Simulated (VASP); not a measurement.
Data:

```
CELL_PARAMETERS angstrom
      2.01317    -3.48691     0.00000
      2.01317     3.48691     0.00000
      0.00000     0.00000     5.50094
ATOMIC_POSITIONS crystal
  Mn 0.00000 0.00000 0.50000
  Mn 0.00000 0.00000 0.00000
  Sb 0.33333 0.66667 0.25000
  Sb 0.66667 0.33333 0.75000
```
Starting moments (μB, in the order of the record's atoms Mn Mn Sb Sb): 2.9 2.9 -0.1 -0.1.

Calculation: rev-vdW-DF2, VASP's PBE PAW potentials (set 64) (plane waves; VASP). Run with 520 eV cut-off, Gaussian smearing of 0.050 eV, potentials Mn_pv Sb.

Unless said otherwise, spin-orbit coupling is left out, though it shifts the bands of the heavy elements here.

**Question.** What does the run give for the cell moment, band gap (along the path) with the smallest direct gap where there is one?

**Answer.** 
| Item | Result |
|---|---|
| band gap (along the path) | none (metal, semimetal or under 0.01 eV) |
| cell moment | 5.81 μB |

Total energies compare only between runs with the same potentials, cut-off and functional.

The compound is MnSb in the NiAs type structure. It was relaxed first, which changed the volume by -10 %.
